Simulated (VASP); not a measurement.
# Driving VASP from ASE on Pd (Palladium)

Do ASE scripts that read Pd (Palladium) from different structure formats give one answer, and do several routes find one equilibrium volume? All runs use PBE. Left out of this account: 1 further run (self-consistent run: a reference on another mesh). The start is a cell from a database of measured crystal structures.

Program: VASP 6.6.1. Level of theory: PBE; plane waves and PAW (Pd). Results are calculated unless marked as measured.

## Step 1: The starting structure

The structure is cubic, space group Fm-3m (No. 225). The conventional cell has a = 3.893 Å, b = 3.893 Å, c = 3.893 Å, α = 90.00°, β = 90.00°, γ = 90.00°. Nearest to Pd lie 12 Pd at 2.75 Å.

Structure file:

```cif
data_structure
_symmetry_space_group_name_H-M 'Fm-3m'
_symmetry_Int_Tables_number 225
_cell_length_a 3.8930
_cell_length_b 3.8930
_cell_length_c 3.8930
_cell_angle_alpha 90.000
_cell_angle_beta 90.000
_cell_angle_gamma 90.000
_cell_volume 59.00
loop_
_atom_site_label
_atom_site_type_symbol
_atom_site_symmetry_multiplicity
_atom_site_Wyckoff_symbol
_atom_site_fract_x
_atom_site_fract_y
_atom_site_fract_z
_atom_site_occupancy
Pd1 Pd 4 a 0.00000 0.00000 0.00000 1
```

## Step 2: Self-consistent run (PBE, through ASE)

A single point through ASE, with the structure typed into the script.

run.py reads:

```python
import numpy as np
from ase.calculators.vasp import Vasp
from ase import Atoms
from ase.dft.bandgap import bandgap

atoms = Atoms(['Pd'],
              cell=[[0.0, 1.9465, 1.9465], [1.9465, 0.0, 1.9465], [1.9465, 1.9465, 0.0]],
              scaled_positions=[[0.0, 0.0, 0.0]],
              pbc=True)

calc = Vasp(
    xc='pbe',
    pp='PBE',
    prec='Accurate',
    encut=400,
    ediff=1e-06,
    nelm=100,
    ismear=-1,
    sigma=0.05,
    lreal=False,
    algo='Normal',
    nbands=11,
    lasph=True,
    lorbit=11,
    lwave=False,
    lcharg=False,
    kpar=2,
    isif=2,
    pp_version='64',
    setups={'Pd': ''},
    kpts=(17, 17, 17),
    gamma=True,
    txt='vasp.out',
)
atoms.calc = calc

print("energy (eV):", round(atoms.get_potential_energy(), 6))
print("Fermi level (eV):", round(calc.get_fermi_level(), 4))
print("forces (eV/A):")
print(np.round(atoms.get_forces(), 4))
print("stress (GPa, Voigt, tension positive):", np.round(atoms.get_stress() * 160.21766, 3))
gap, p1, p2 = bandgap(calc, direct=False)
print("gap on the mesh (eV):", round(gap, 4))
```

The projector-augmented-wave data sets are Pd (PBE family, release 64).

Run with:

```console
export ASE_VASP_COMMAND="mpirun -np 2 vasp_std"
python run.py
```

The program printed:

```text
energy (eV): -5.199983
Fermi level (eV): 9.7676
forces (eV/A):
[[ 0. -0.  0.]]
stress (GPa, Voigt, tension positive): [-6.4 -6.4 -6.4 -0.  -0.  -0. ]
gap on the mesh (eV): 0.0
```

Elapsed: 5 s, on 2 MPI ranks of Intel Xeon 6975P-C (Granite Rapids), shared host; peak memory 0.24 GiB.

The logs omit lines about the potential files and the build; timing stands in the text.

The INCAR that ASE wrote:

```
ENCUT = 400.000000
SIGMA = 0.050000
EDIFF = 1.00e-06
ALGO = Normal
GGA = PE
PREC = Accurate
ISIF = 2
ISMEAR = -1
KPAR = 2
LORBIT = 11
NBANDS = 11
NELM = 100
LASPH = .TRUE.
LCHARG = .FALSE.
LWAVE = .FALSE.
LREAL = .FALSE.
```

ASE turned this into the KPOINTS:

```
KPOINTS created by Atomic Simulation Environment
0
Gamma
17 17 17
0 0 0
```

vasp.out:

```text
[banner, memory and clock lines left out]
running    2 mpi-ranks, on    1 nodes
 distrk:  each k-point on    1 cores,    2 groups
 distr:  one band on    1 cores,    1 groups

 POSCAR found type information on POSCAR Pd
 POSCAR found :  1 types and       1 ions
 LDA part: xc-table for (Slater+PW92), standard interpolation
 POSCAR, INCAR and KPOINTS ok, starting setup
 FFT: planning ... GRIDC
 FFT: planning ... GRID_SOFT
 FFT: planning ... GRID
 WAVECAR not read
 entering main loop
       N       E                     dE             d eps       ncg     rms          rms(c)
DAV:   1     0.353070316455E+02    0.35307E+02   -0.43859E+03  3702   0.680E+02
DAV:   2    -0.506286868238E+01   -0.40370E+02   -0.39016E+02  4172   0.162E+02
DAV:   3    -0.549451029428E+01   -0.43164E+00   -0.43043E+00  4350   0.179E+01
DAV:   4    -0.549655482193E+01   -0.20445E-02   -0.20443E-02  4493   0.129E+00
DAV:   5    -0.549657737628E+01   -0.22554E-04   -0.22555E-04  4762   0.120E-01    0.776E+00
DAV:   6    -0.522473231960E+01    0.27185E+00   -0.10932E+00  4476   0.852E+00    0.381E+00
DAV:   7    -0.521467350204E+01    0.10059E-01   -0.24272E-02  4760   0.987E-01    0.198E+00
DAV:   8    -0.521096200357E+01    0.37115E-02   -0.15767E-03  4493   0.360E-01    0.100E-01
DAV:   9    -0.521092413643E+01    0.37867E-04   -0.25659E-04  4601   0.133E-01    0.298E-02
DAV:  10    -0.521092842860E+01   -0.42922E-05   -0.18579E-05  4542   0.374E-02    0.109E-02
DAV:  11    -0.521092729606E+01    0.11325E-05   -0.53696E-07  3109   0.690E-03    0.753E-04
DAV:  12    -0.521092736559E+01   -0.69537E-07   -0.21601E-08  2952   0.115E-03
   1 F= -.52109274E+01 E0= -.51999827E+01  d E =-.218892E-01
```

OUTCAR, selected parts (step 2):

```text
ion  position               nearest neighbor table
   1  0.000  0.000  0.000-

  LATTYP: Found a face centered cubic cell.
 ALAT       =     3.8930000000

 Subroutine GETGRP returns: Found 48 space group operations
 (whereof 48 operations were pure point group operations)

The static configuration has the point symmetry O_h .

 Found    165 irreducible k-points:

   k-points           NKPTS =    165   k-points in BZ     NKDIM =    165   number of bands    NBANDS=     11

   dimension x,y,z NGX =    18 NGY =   18 NGZ =   18
   dimension x,y,z NGXF=    36 NGYF=   36 NGZF=   36

   ENCUT  =  400.0 eV  29.40 Ry    5.42 a.u.   4.49  4.49  4.49*2*pi/ulx,y,z

   NELECT =      10.0000    total number of electrons

 k-points in reciprocal lattice and weights: KPOINTS created by Atomic Simulation Env
   0.00000000  0.00000000  0.00000000       0.000
   0.05882353  0.00000000  0.00000000       0.002
   0.11764706  0.00000000  0.00000000       0.002
   0.17647059  0.00000000  0.00000000       0.002
   0.23529412  0.00000000  0.00000000       0.002
   0.29411765  0.00000000  0.00000000       0.002
   0.35294118  0.00000000  0.00000000       0.002
   0.41176471  0.00000000  0.00000000       0.002
   0.47058824  0.00000000  0.00000000       0.002
[...]
-0.29411765  0.47058824  0.17647059       0.005
  -0.29411765  0.47058824  0.23529412       0.005

 average (electrostatic) potential at core
       1 -70.5194

 E-fermi :   9.7676

 k-point     1 :       0.0000    0.0000    0.0000
  band No.  band energies     occupation
    ...
      2       6.9381      2.00000
      3       6.9381      2.00000
      4       6.9381      2.00000
      5       8.5479      2.00000
      6       8.5479      2.00000
      7      26.9775      0.00000
      8      31.7547      0.00000
      9      31.7547      0.00000
     10      31.7547      0.00000
     11      35.9942      0.00000

 k-point     2 :       0.0588    0.0000    0.0000
  band No.  band energies     occupation
    ...
      2       6.8934      2.00000
      3       6.9820      2.00000
      4       6.9820      2.00000
      5       8.5271      2.00000
      6       8.5271      2.00000
      7      27.1115      0.00000
      8      30.9140      0.00000
      9      31.8997      0.00000
     10      31.8997      0.00000
     11      36.0454      0.00000

 k-point     3 :       0.1176    0.0000    0.0000
  band No.  band energies     occupation
    ...
      2       6.7847      2.00000
      3       7.0941      2.00000
      4       7.0941      2.00000
      5       8.4854      2.00000
      6       8.4854      2.00000
      7      27.3900      0.00000
      8      29.2670      0.00000
      9      32.3080      0.00000
     10      32.3080      0.00000
     11      36.0715      0.00000

  Total        0.5892051      0.5892051      0.5892051      0.0000000      0.0000000      0.0000000
  in kB       64.0005779     64.0005779     64.0005779      0.0000000      0.0000000      0.0000000
  external PRESSURE =      64.0005779 kB  Pullay stress =       0.0000000 kB

  energy-cutoff  :      400.00
  volume of cell :       14.75
      direct lattice vectors                 reciprocal lattice vectors
     0.000000000  1.946500000  1.946500000    -0.256871307  0.256871307  0.256871307
     1.946500000  0.000000000  1.946500000     0.256871307 -0.256871307  0.256871307
     1.946500000  1.946500000  0.000000000     0.256871307  0.256871307 -0.256871307

 POSITION                                       TOTAL-FORCE (eV/Angst)
 -----------------------------------------------------------------------------------
      0.00000      0.00000      0.00000         0.000000     -0.000000      0.000000
 -----------------------------------------------------------------------------------
    total drift:                                0.000000     -0.000000     -0.000000

  FREE ENERGIE OF THE ION-ELECTRON SYSTEM (eV)
  ---------------------------------------------------
  free  energy   TOTEN  =        -5.2109273656 eV

  energy  without entropy=       -5.1890381295  energy(sigma->0) =       -5.19998275

 total charge
# of ion       s       p       d       tot
------------------------------------------
    1        0.492   0.478   8.470   9.441

[... 3 further parts left out ...]
```

At this level the cell is under a pressure of 6.4 GPa, so at these settings it is away from equilibrium.

Numbers from this step:

| Quantity | Value |
| --- | --- |
| SCF cycles | 12 |
| electrons | 10 |
| bands | 11 |
| irreducible k-points | 165 |
| symmetry operations | 48 |
| free energy (TOTEN) | -5.211 eV |
| energy at zero smearing | -5.200 eV |
| Fermi energy | 9.768 eV |
| pressure | 6.400 GPa |
| metallic | yes |

The pressure is 6.40 GPa and the largest force 0.000 eV/Å, so the cell is not at a minimum at these settings.

## Step 3: A single point (PBE, through ASE)

System of this step: Pd (Palladium). The structure is cubic, space group Fm-3m (No. 225). Conventional cell: a = 3.893 Å, b = 3.893 Å, c = 3.893 Å, α = 90.00°, β = 90.00°, γ = 90.00°. Nearest to Pd lie 12 Pd at 2.75 Å.

The single point through ASE, with the structure read from a CIF with its space group. The file expands to the conventional cell of 4 atoms, on a 6×6×6 mesh.

run.py: that of step 2 with these lines changed.

```diff
@@ -2,9 +2,6 @@
 from ase.calculators.vasp import Vasp
-from ase import Atoms
+from ase.io import read
 from ase.dft.bandgap import bandgap
 
-atoms = Atoms(['Pd'],
-              cell=[[0.0, 1.9465, 1.9465], [1.9465, 0.0, 1.9465], [1.9465, 1.9465, 0.0]],
-              scaled_positions=[[0.0, 0.0, 0.0]],
-              pbc=True)
+atoms = read('Pd.cif')
 
@@ -21,3 +18,3 @@
     algo='Normal',
-    nbands=11,
+    nbands=26,
     lasph=True,
@@ -30,3 +27,3 @@
     setups={'Pd': ''},
-    kpts=(17, 17, 17),
+    kpts=(6, 6, 6),
     gamma=True,
```

Pd.cif reads:

```cif
data_Pd
_cell_length_a 3.89300000
_cell_length_b 3.89300000
_cell_length_c 3.89300000
_cell_angle_alpha 90.00000000
_cell_angle_beta 90.00000000
_cell_angle_gamma 90.00000000
_space_group_name_H-M_alt 'Fm-3m'
_space_group_name_Hall '-F 4 2 3'
_space_group_IT_number 225
loop_
_space_group_symop_operation_xyz
'x,y,z'
'-x,-y,-z'
'-y,x,z'
'y,-x,-z'
'-x,-y,z'
'x,y,-z'
'y,-x,z'
'-y,x,-z'
'x,-y,-z'
'-x,y,z'
'-y,-x,-z'
'y,x,z'
'-x,y,-z'
'x,-y,z'
'y,x,-z'
'-y,-x,z'
'z,x,y'
'-z,-x,-y'
'z,-y,x'
'-z,y,-x'
'z,-x,-y'
'-z,x,y'
'z,y,-x'
'-z,-y,x'
'-z,x,-y'
'z,-x,y'
'-z,-y,-x'
'z,y,x'
'-z,-x,y'
'z,x,-y'
'-z,y,x'
'z,-y,-x'
'y,z,x'
'-y,-z,-x'
'x,z,-y'
'-x,-z,y'
'-y,z,-x'
'y,-z,x'
'-x,z,y'
'x,-z,-y'
'-y,-z,x'
'y,z,-x'
'-x,-z,-y'
'x,z,y'
'y,-z,-x'
'-y,z,x'
'x,-z,y'
'-x,z,-y'
'x,y+1/2,z+1/2'
'-x,-y+1/2,-z+1/2'
'-y,x+1/2,z+1/2'
'y,-x+1/2,-z+1/2'
'-x,-y+1/2,z+1/2'
'x,y+1/2,-z+1/2'
'y,-x+1/2,z+1/2'
'-y,x+1/2,-z+1/2'
'x,-y+1/2,-z+1/2'
'-x,y+1/2,z+1/2'
'-y,-x+1/2,-z+1/2'
'y,x+1/2,z+1/2'
'-x,y+1/2,-z+1/2'
'x,-y+1/2,z+1/2'
'y,x+1/2,-z+1/2'
'-y,-x+1/2,z+1/2'
'z,x+1/2,y+1/2'
'-z,-x+1/2,-y+1/2'
'z,-y+1/2,x+1/2'
'-z,y+1/2,-x+1/2'
'z,-x+1/2,-y+1/2'
'-z,x+1/2,y+1/2'
'z,y+1/2,-x+1/2'
'-z,-y+1/2,x+1/2'
'-z,x+1/2,-y+1/2'
'z,-x+1/2,y+1/2'
'-z,-y+1/2,-x+1/2'
'z,y+1/2,x+1/2'
'-z,-x+1/2,y+1/2'
'z,x+1/2,-y+1/2'
'-z,y+1/2,x+1/2'
'z,-y+1/2,-x+1/2'
'y,z+1/2,x+1/2'
'-y,-z+1/2,-x+1/2'
'x,z+1/2,-y+1/2'
'-x,-z+1/2,y+1/2'
'-y,z+1/2,-x+1/2'
'y,-z+1/2,x+1/2'
'-x,z+1/2,y+1/2'
'x,-z+1/2,-y+1/2'
'-y,-z+1/2,x+1/2'
'y,z+1/2,-x+1/2'
'-x,-z+1/2,-y+1/2'
'x,z+1/2,y+1/2'
'y,-z+1/2,-x+1/2'
'-y,z+1/2,x+1/2'
'x,-z+1/2,y+1/2'
'-x,z+1/2,-y+1/2'
'x+1/2,y,z+1/2'
'-x+1/2,-y,-z+1/2'
'-y+1/2,x,z+1/2'
'y+1/2,-x,-z+1/2'
'-x+1/2,-y,z+1/2'
'x+1/2,y,-z+1/2'
'y+1/2,-x,z+1/2'
'-y+1/2,x,-z+1/2'
'x+1/2,-y,-z+1/2'
'-x+1/2,y,z+1/2'
'-y+1/2,-x,-z+1/2'
'y+1/2,x,z+1/2'
'-x+1/2,y,-z+1/2'
'x+1/2,-y,z+1/2'
'y+1/2,x,-z+1/2'
'-y+1/2,-x,z+1/2'
'z+1/2,x,y+1/2'
'-z+1/2,-x,-y+1/2'
'z+1/2,-y,x+1/2'
'-z+1/2,y,-x+1/2'
'z+1/2,-x,-y+1/2'
'-z+1/2,x,y+1/2'
'z+1/2,y,-x+1/2'
'-z+1/2,-y,x+1/2'
'-z+1/2,x,-y+1/2'
'z+1/2,-x,y+1/2'
'-z+1/2,-y,-x+1/2'
'z+1/2,y,x+1/2'
'-z+1/2,-x,y+1/2'
'z+1/2,x,-y+1/2'
'-z+1/2,y,x+1/2'
'z+1/2,-y,-x+1/2'
'y+1/2,z,x+1/2'
'-y+1/2,-z,-x+1/2'
'x+1/2,z,-y+1/2'
'-x+1/2,-z,y+1/2'
'-y+1/2,z,-x+1/2'
'y+1/2,-z,x+1/2'
'-x+1/2,z,y+1/2'
'x+1/2,-z,-y+1/2'
'-y+1/2,-z,x+1/2'
'y+1/2,z,-x+1/2'
'-x+1/2,-z,-y+1/2'
'x+1/2,z,y+1/2'
'y+1/2,-z,-x+1/2'
'-y+1/2,z,x+1/2'
'x+1/2,-z,y+1/2'
'-x+1/2,z,-y+1/2'
'x+1/2,y+1/2,z'
'-x+1/2,-y+1/2,-z'
'-y+1/2,x+1/2,z'
'y+1/2,-x+1/2,-z'
'-x+1/2,-y+1/2,z'
'x+1/2,y+1/2,-z'
'y+1/2,-x+1/2,z'
'-y+1/2,x+1/2,-z'
'x+1/2,-y+1/2,-z'
'-x+1/2,y+1/2,z'
'-y+1/2,-x+1/2,-z'
'y+1/2,x+1/2,z'
'-x+1/2,y+1/2,-z'
'x+1/2,-y+1/2,z'
'y+1/2,x+1/2,-z'
'-y+1/2,-x+1/2,z'
'z+1/2,x+1/2,y'
'-z+1/2,-x+1/2,-y'
'z+1/2,-y+1/2,x'
'-z+1/2,y+1/2,-x'
'z+1/2,-x+1/2,-y'
'-z+1/2,x+1/2,y'
'z+1/2,y+1/2,-x'
'-z+1/2,-y+1/2,x'
'-z+1/2,x+1/2,-y'
'z+1/2,-x+1/2,y'
'-z+1/2,-y+1/2,-x'
'z+1/2,y+1/2,x'
'-z+1/2,-x+1/2,y'
'z+1/2,x+1/2,-y'
'-z+1/2,y+1/2,x'
'z+1/2,-y+1/2,-x'
'y+1/2,z+1/2,x'
'-y+1/2,-z+1/2,-x'
'x+1/2,z+1/2,-y'
'-x+1/2,-z+1/2,y'
'-y+1/2,z+1/2,-x'
'y+1/2,-z+1/2,x'
'-x+1/2,z+1/2,y'
'x+1/2,-z+1/2,-y'
'-y+1/2,-z+1/2,x'
'y+1/2,z+1/2,-x'
'-x+1/2,-z+1/2,-y'
'x+1/2,z+1/2,y'
'y+1/2,-z+1/2,-x'
'-y+1/2,z+1/2,x'
'x+1/2,-z+1/2,y'
'-x+1/2,z+1/2,-y'
loop_
_atom_site_label
_atom_site_type_symbol
_atom_site_symmetry_multiplicity
_atom_site_Wyckoff_symbol
_atom_site_fract_x
_atom_site_fract_y
_atom_site_fract_z
_atom_site_occupancy
Pd1 Pd 4 a 0.0000000000 0.0000000000 0.0000000000 1
```

The program printed:

```text
energy (eV): -20.825004
Fermi level (eV): 9.7568
forces (eV/A):
[[ 0. -0. -0.]
 [-0. -0. -0.]
 [-0.  0. -0.]
 [ 0. -0.  0.]]
stress (GPa, Voigt, tension positive): [-6.333 -6.333 -6.333 -0.    -0.    -0.   ]
gap on the mesh (eV): 0.0
```

Wall time 5.8 s (2 MPI ranks); peak memory 0.29 GiB.

The INCAR that ASE wrote:

```
ENCUT = 400.000000
SIGMA = 0.050000
EDIFF = 1.00e-06
ALGO = Normal
GGA = PE
PREC = Accurate
ISIF = 2
ISMEAR = -1
KPAR = 2
LORBIT = 11
NBANDS = 26
NELM = 100
LASPH = .TRUE.
LCHARG = .FALSE.
LWAVE = .FALSE.
LREAL = .FALSE.
```

ASE turned this into the KPOINTS:

```
KPOINTS created by Atomic Simulation Environment
0
Gamma
6 6 6
0 0 0
```

VASP's own log, vasp.out:

```text
[banner, memory and clock lines left out]
running    2 mpi-ranks, on    1 nodes
 distrk:  each k-point on    1 cores,    2 groups
 distr:  one band on    1 cores,    1 groups

 POSCAR found type information on POSCAR Pd
 POSCAR found :  1 types and       4 ions
 LDA part: xc-table for (Slater+PW92), standard interpolation
 POSCAR, INCAR and KPOINTS ok, starting setup
 FFT: planning ... GRIDC
 FFT: planning ... GRID_SOFT
 FFT: planning ... GRID
 WAVECAR not read
 entering main loop
       N       E                     dE             d eps       ncg     rms          rms(c)
DAV:   1     0.226902532941E+03    0.22690E+03   -0.17410E+04  1040   0.121E+03
DAV:   2    -0.161129726038E+02   -0.24302E+03   -0.23470E+03  1198   0.303E+02
DAV:   3    -0.219317644578E+02   -0.58188E+01   -0.56303E+01  1102   0.497E+01
DAV:   4    -0.219893645398E+02   -0.57600E-01   -0.57566E-01  1096   0.482E+00
DAV:   5    -0.219902849014E+02   -0.92036E-03   -0.92034E-03  1092   0.662E-01    0.155E+01
DAV:   6    -0.209335826162E+02    0.10567E+01   -0.30902E+00  1054   0.141E+01    0.755E+00
DAV:   7    -0.208841636888E+02    0.49419E-01   -0.50862E-02  1070   0.150E+00    0.364E+00
DAV:   8    -0.208714580526E+02    0.12706E-01   -0.56105E-03  1052   0.491E-01    0.224E-01
DAV:   9    -0.208714060404E+02    0.52012E-04   -0.12097E-04  1088   0.748E-02    0.300E-02
DAV:  10    -0.208714268644E+02   -0.20824E-04   -0.11364E-05  1056   0.253E-02    0.955E-03
DAV:  11    -0.208714250024E+02    0.18620E-05   -0.10085E-06   550   0.799E-03    0.620E-04
DAV:  12    -0.208714251521E+02   -0.14971E-06   -0.55839E-08   530   0.164E-03
   1 F= -.20871425E+02 E0= -.20825004E+02  d E =-.928425E-01
```

From OUTCAR (step 3):

```text
  LATTYP: Found a simple cubic cell.
 ALAT       =     3.8930000000

The static configuration has the point symmetry O_h .

 Found     20 irreducible k-points:

   k-points           NKPTS =     20   k-points in BZ     NKDIM =     20   number of bands    NBANDS=     26

   dimension x,y,z NGX =    28 NGY =   28 NGZ =   28
   dimension x,y,z NGXF=    56 NGYF=   56 NGZF=   56

   ENCUT  =  400.0 eV  29.40 Ry    5.42 a.u.   6.35  6.35  6.35*2*pi/ulx,y,z

   NELECT =      40.0000    total number of electrons

 E-fermi :   9.7568

 k-point     1 :       0.0000    0.0000    0.0000
  band No.  band energies     occupation
    ...
     11       8.5460      2.00000
     12       8.5460      2.00000
     13       9.7201      1.35161
     14       9.7201      1.35161
     15       9.7201      1.35161
     16      10.0624      0.00442
     17      10.0624      0.00442
     18      10.0624      0.00442
     19      10.0624      0.00442
     20      10.0624      0.00442
    ...

 k-point     2 :       0.1667    0.0000    0.0000
  band No.  band energies     occupation
    ...
     15       9.4616      1.99456
     16       9.4616      1.99456
     17       9.6347      1.83990
     18       9.7584      0.98403
     19       9.7584      0.98403
     20      10.0628      0.00439
     21      10.0628      0.00439
     22      11.7390      0.00000
     23      14.3035      0.00000
     24      14.3035      0.00000
    ...

  Total        2.3319885      2.3319885      2.3319885      0.0000000      0.0000000      0.0000000
  in kB       63.3262506     63.3262506     63.3262506      0.0000000      0.0000000      0.0000000
  external PRESSURE =      63.3262506 kB  Pullay stress =       0.0000000 kB

  energy-cutoff  :      400.00
  volume of cell :       59.00
      direct lattice vectors                 reciprocal lattice vectors
     3.893000000  0.000000000  0.000000000     0.256871307  0.000000000  0.000000000
     0.000000000  3.893000000  0.000000000     0.000000000  0.256871307  0.000000000
     0.000000000  0.000000000  3.893000000     0.000000000  0.000000000  0.256871307

 POSITION                                       TOTAL-FORCE (eV/Angst)
 -----------------------------------------------------------------------------------
      0.00000      0.00000      0.00000         0.000000     -0.000000     -0.000000
      0.00000      1.94650      1.94650        -0.000000     -0.000000     -0.000000
      1.94650      0.00000      1.94650        -0.000000      0.000000     -0.000000
      1.94650      1.94650      0.00000         0.000000     -0.000000      0.000000
 -----------------------------------------------------------------------------------
    total drift:                                0.000000      0.000000      0.000000

  FREE ENERGIE OF THE ION-ELECTRON SYSTEM (eV)
  ---------------------------------------------------
  free  energy   TOTEN  =       -20.8714251521 eV

  energy  without entropy=      -20.7785826223  energy(sigma->0) =      -20.82500389

 total charge
# of ion       s       p       d       tot
------------------------------------------
    1        0.493   0.478   8.469   9.440
    2        0.493   0.478   8.469   9.440
    3        0.493   0.478   8.469   9.440
    4        0.493   0.478   8.469   9.440
--------------------------------------------------
tot          1.974   1.913  33.875  37.762

[... 1 part as in an earlier step ...]

[... 7 further parts left out ...]
```

The k-mesh is coarse for a metal. At this level the cell is under a pressure of 6.3 GPa, so at these settings it is away from equilibrium.

This step gave:

```yaml
electrons: 40
bands: 26
irreducible_k_points: 20
free_energy_toten: -20.87 eV
energy_at_zero_smearing: -20.83 eV
fermi_energy: 9.757 eV
pressure: 6.333 GPa
```

The energy lies -6.27 meV an atom from the first script, since this cell and mesh sample the zone at other points.

(Part 1 of 3 ends here.)

[Lines on the potential files, build, host, timing and source positions are cut from VASP's logs without a mark.]

[Logs are printed without paths, hosts, clocks, repeated set-up lines and the standing remarks that a program may print on its own settings, such as how far it seeks lower states.]

[Hosts, paths, dates, database ids (printed as entryN), source tags and the programs' standing remarks are cut or masked in the printed files.]

[A measured line is paired with the nearest computed mode of its activity, which favours agreement.]

[In band tables of VASP the shares of atoms and orbitals are scaled to a sum of 1 inside the atoms' spheres.]
